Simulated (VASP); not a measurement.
## A VASP study of Er (r2SCAN + U): structure first, properties next

What structure does Er take at this level, and what are its properties? The steps: magnetic order: ferromagnetic, magnetic order: antiferromagnetic within the cell, magnetic order: antiferromagnetic, q = (0, 0, 1/2), magnetic order: antiferromagnetic, q = (1/2, 1/2, 1/2), magnetic order: antiferromagnetic, q = (1/2, 1/2, 0), the orders side by side, full relaxation (r2SCAN + U), second relaxation and single point with fields (r2SCAN + U). The start is a cell from a database of measured crystal structures.

Calculated with VASP 6.6.1; r2SCAN, DFT+U (Er f 6 eV), spin-polarised from a ferromagnetic start; plane waves and PAW (Er), in the first sound run; inputs show where later runs differ.

### 1. The starting structure

The structure is hexagonal, space group P6_3/mmc (No. 194). Conventional cell: a = 3.559 Å, b = 3.559 Å, c = 5.587 Å, α = 90.00°, β = 90.00°, γ = 120.00°. Nearest to Er lie 12 Er at 3.47 to 3.56 Å.

Coordinates:

```xyz
2
Lattice="3.5588 0.0000 0.0000 -1.7794 3.0820 0.0000 0.0000 0.0000 5.5874" Properties=species:S:1:pos:R:3 pbc="T T T"
Er    0.0000    2.0547    1.3968
Er    1.7794    1.0273    4.1905
```

### 2. Magnetic order: ferromagnetic

The properties of a magnet depend on its order, so a few collinear patterns are compared first on the cell as listed, beginning with all moments parallel. r2SCAN adds the kinetic-energy density, costs more than a GGA and is run with LASPH. A Hubbard U penalises fractional filling of the localised shell, which semilocal functionals favour.

Input file INCAR:

```
SYSTEM = Er
PREC = Accurate
ENCUT = 460
EDIFF = 1E-06
NELM = 150
ISMEAR = 1
SIGMA = 0.2
LREAL = .FALSE.
ALGO = Normal
METAGGA = R2SCAN
LASPH = .TRUE.
NBANDS = 33
ISPIN = 2
MAGMOM = 3 3
LDAU = .TRUE.
LDAUTYPE = 2
LDAUL = 3
LDAUU = 6
LDAUJ = 0
LDAUPRINT = 1
LMAXMIX = 6
AMIX = 0.2
BMIX = 1E-04
AMIX_MAG = 0.8
BMIX_MAG = 1E-04
LORBIT = 11
LWAVE = .FALSE.
LCHARG = .FALSE.
KPAR = 4
ISIF = 2
```

Input file POSCAR:

```
Er
1.0
    3.5588000000      0.0000000000      0.0000000000
   -1.7794000000      3.0820112070      0.0000000000
    0.0000000000      0.0000000000      5.5874000000
Er
2
Direct
    0.3333333333      0.6666666667      0.2500000000
    0.6666666667      0.3333333333      0.7500000000
```

Input file KPOINTS:

```
Automatic mesh
0
Gamma
7 7 4
0 0 0
```

The projector-augmented-wave data sets are Er (PBE family, release 64).

Started as:

```sh
$ mpirun -np 4 vasp_std
```

The program printed:

```text
[banner, memory and clock lines left out]
running    4 mpi-ranks, on    1 nodes
 distrk:  each k-point on    1 cores,    4 groups
 distr:  one band on    1 cores,    1 groups

 POSCAR found type information on POSCAR Er
 POSCAR found :  1 types and       2 ions
|                                                                             |
|               ----> ADVICE to this user running VASP <----                  |
|                                                                             |
|     You enforced a specific xc type in the INCAR file but a different       |
|     [... a line on the potential file left out ...]
|     I HOPE YOU KNOW WHAT YOU ARE DOING!                                     |
|                                                                             |

 LDA part: xc-table for (None), standard interpolation
 POSCAR, INCAR and KPOINTS ok, starting setup
 FFT: planning ... GRIDC
 FFT: planning ... GRID_SOFT
 FFT: planning ... GRID
 WAVECAR not read
 entering main loop
       N       E                     dE             d eps       ncg     rms          rms(c)
DAV:   1     0.366910554051E+03    0.36691E+03   -0.12147E+04  4772   0.747E+03
DAV:   2     0.371817481849E+02   -0.32973E+03   -0.28899E+03  5390   0.107E+03
DAV:   3    -0.453937476721E+02   -0.82575E+02   -0.79438E+02  5030   0.260E+02
DAV:   4    -0.602499994214E+02   -0.14856E+02   -0.14399E+02  5624   0.101E+02
DAV:   5    -0.645827656868E+02   -0.43328E+01   -0.42424E+01  6044   0.574E+01    0.970E+01
DAV:   6    -0.585374576981E+02    0.60453E+01   -0.11849E+01  5840   0.604E+01    0.378E+01
DAV:   7    -0.653792110717E+02   -0.68418E+01   -0.23194E+01  5002   0.106E+02    0.679E+01
DAV:   8    -0.620095203422E+02    0.33697E+01   -0.37442E+00  5472   0.669E+01    0.399E+01
DAV:   9    -0.663842622004E+02   -0.43747E+01   -0.19237E+00  6282   0.437E+01    0.354E+01
DAV:  10    -0.674343729441E+02   -0.10501E+01   -0.83822E-01  6328   0.181E+01    0.358E+01
DAV:  11    -0.678135416196E+02   -0.37917E+00   -0.26195E-01  6208   0.763E+00    0.345E+01
DAV:  12    -0.685449595018E+02   -0.73142E+00   -0.44321E-01  5544   0.186E+01    0.305E+01
DAV:  13    -0.665973917385E+02    0.19476E+01   -0.16623E+00  5180   0.320E+01    0.269E+01
DAV:  14    -0.651602626276E+02    0.14371E+01   -0.10832E+00  5274   0.257E+01    0.271E+01
DAV:  15    -0.644797528888E+02    0.68051E+00   -0.77291E-01  5892   0.220E+01    0.321E+01
DAV:  16    -0.642080264402E+02    0.27173E+00   -0.37130E-01  6182   0.498E+00    0.486E+01
DAV:  17    -0.648004355545E+02   -0.59241E+00   -0.37367E-02  6100   0.340E+00    0.462E+01
DAV:  18    -0.682752243371E+02   -0.34748E+01   -0.46611E-01  5566   0.133E+01    0.145E+01
DAV:  19    -0.683535723555E+02   -0.78348E-01   -0.10308E-01  5532   0.620E+00    0.111E+01
DAV:  20    -0.682488579846E+02    0.10471E+00   -0.27147E-01  4271   0.107E+01    0.734E+00
DAV:  21    -0.681643591954E+02    0.84499E-01   -0.29811E-01  5622   0.796E+00    0.130E+01
DAV:  22    -0.681706578875E+02   -0.62987E-02   -0.72399E-02  5998   0.200E+00    0.221E+01
DAV:  23    -0.681522052237E+02    0.18453E-01   -0.86328E-03  5911   0.113E+00    0.218E+01
DAV:  24    -0.681874223670E+02   -0.35217E-01   -0.46920E-03  5282   0.134E+00    0.192E+01
DAV:  25    -0.682085625921E+02   -0.21140E-01   -0.32778E-02  4966   0.247E+00    0.872E+00
DAV:  26    -0.682333564709E+02   -0.24794E-01   -0.23213E-02  5128   0.193E+00    0.375E+00
DAV:  27    -0.682298339980E+02    0.35225E-02   -0.10979E-02  5352   0.212E+00    0.139E+01
DAV:  28    -0.682372936612E+02   -0.74597E-02   -0.77433E-03  5308   0.133E+00    0.102E+01
DAV:  29    -0.682329197886E+02    0.43739E-02   -0.10874E-02  4416   0.195E+00    0.115E+01
DAV:  30    -0.682320101717E+02    0.90962E-03   -0.53367E-03  6110   0.695E-01    0.974E+00
[...]
DAV:  42    -0.682309432298E+02    0.12048E-03   -0.12651E-04  5282   0.153E-01    0.587E+00
DAV:  43    -0.682307867299E+02    0.15650E-03   -0.26390E-04  4948   0.232E-01    0.553E+00
DAV:  44    -0.682305862276E+02    0.20050E-03   -0.20460E-04  5965   0.181E-01    0.439E+00
DAV:  45    -0.682307551865E+02   -0.16896E-03   -0.75723E-05  6062   0.913E-02    0.428E+00
DAV:  46    -0.682303849459E+02    0.37024E-03   -0.84243E-05  5592   0.139E-01    0.285E+00
DAV:  47    -0.682305879995E+02   -0.20305E-03   -0.41204E-05  5492   0.837E-02    0.193E+00
DAV:  48    -0.682308197103E+02   -0.23171E-03   -0.21524E-05  4921   0.609E-02    0.118E+00
DAV:  49    -0.682309020657E+02   -0.82355E-04   -0.42432E-05  4362   0.116E-01    0.940E-01
DAV:  50    -0.682309337955E+02   -0.31730E-04   -0.13112E-04  5116   0.181E-01    0.604E-01
DAV:  51    -0.682309501699E+02   -0.16374E-04   -0.60060E-05  4790   0.149E-01    0.582E-01
DAV:  52    -0.682309525955E+02   -0.24256E-05   -0.83031E-06  4751   0.238E-02    0.429E-01
DAV:  53    -0.682309535761E+02   -0.98065E-06   -0.18576E-06  2819   0.242E-02
   1 F= -.68230954E+02 E0= -.68230484E+02  d E =-.140991E-02  mag=     7.5039
```

Run time: 2.7 min. Hardware: 4 MPI ranks of Intel Xeon 6975P-C (Granite Rapids), shared host; peak memory 0.98 GiB.

The logs omit lines about the potential files and the build; timing stands in the text.

(Continued in part 2 of 7.)

[Lines on the potential files, build, host, timing and source positions are cut from VASP's logs without a mark.]

[Logs are printed without paths, hosts, clocks, repeated set-up lines and the standing remarks that a program may print on its own settings, such as how far it seeks lower states.]

[Hosts, paths, dates, database ids (printed as entryN), source tags and the programs' standing remarks are cut or masked in the printed files.]

[A measured line is paired with the nearest computed mode of its activity, which favours agreement.]

[In band tables of VASP the shares of atoms and orbitals are scaled to a sum of 1 inside the atoms' spheres.]
